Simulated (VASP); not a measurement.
VASP runs on TaS$_{2}$ (space group P-3m1) share one base input (PBE GGA, plane waves, VASP's PBE PAW potentials (set 64)) and change the settings named in each case.

### KPOINTS
```
Automatic mesh
0
Gamma
15 15 7
0 0 0
```

### INCAR
```
SYSTEM = TaS2
PREC = Accurate
ENCUT = 300
EDIFF = 1E-6
NELM = 100
ALGO = Normal
LREAL = .FALSE.
LASPH = .TRUE.
ISMEAR = -1
SIGMA = 0.1
GGA = PE
LMAXMIX = 6
LWAVE = .FALSE.
LCHARG = .FALSE.
ISIF = 2
```

**POSCAR**
```
TaS2
1
    3.3828600000     0.0000000000     0.0000000000
   -1.6914300000     2.9296430000     0.0000000000
    0.0000000000     0.0000000000     6.1679800000
Ta S
1 2
Direct
  0.0000000000   0.0000000000   0.0000000000
  0.6666670000   0.3333330000   0.7542800000
  0.3333330000   0.6666670000   0.2457200000
```

POTCAR, in this order: Ta_pv S (PBE.64 set). Program: vasp_std.

```json
[
 {"change": "base run", "E(σ→0) (eV/atom)": "-7.7112", "pressure (GPa)": "0.92", "−TS (eV)": "-0.0488"},
 {"change": "GGA = PS", "E(σ→0) (eV/atom)": "-8.1774", "pressure (GPa)": "-3.12", "−TS (eV)": "-0.0487"},
 {"change": "GGA_COMPAT = .FALSE., LNONCOLLINEAR = .TRUE., LSORBIT = .TRUE., MAGMOM = 0.0 0.0 0.0 0.0 0.0 0.0 0.0 0.0 0.0, program vasp_ncl", "E(σ→0) (eV/atom)": "-7.9348", "pressure (GPa)": "1.02", "−TS (eV)": "-0.0499"},
 {"change": "KPOINTS 1×1×1 Γ-centred mesh", "E(σ→0) (eV/atom)": "-4.0281", "pressure (GPa)": "31.63", "−TS (eV)": "-0.2696"},
 {"change": "LDAU = .TRUE., LDAUJ = 0 0, LDAUL = 2 -1, LDAUTYPE = 2, LDAUU = 6.0 0", "E(σ→0) (eV/atom)": "-6.0156", "pressure (GPa)": "6.61", "−TS (eV)": "-0.0435"}
]
```
 Energies of different potentials or functionals have different zeros.  Unless said otherwise, spin-orbit coupling is left out, though it shifts the bands of the heavy elements here. At 300 eV the pressure can carry a Pulay error.

Left out are runs that ran out of time, are held back, or changed the cell or the kind of run, fixed moments of cells without a moment, rows past the twelfth, gaps on odd meshes, pressures of charged cells and columns that move by less than the noise.

The structure comes from a computed database's TaS2 entry (P-3m1); how it stands against other phases isn't given here. The cell was not relaxed at this level. It is the undistorted 1T structure, whose three atoms can't show the charge-density wave that 1T-TaS2 forms on cooling. All runs but the spin-orbit one are without spin polarisation, so the run with U = 6 eV on the Ta 5d shell leaves out any magnetic state; that U is a trial value, not a recommended one. The 1×1×1 mesh is far from converged for this metal.
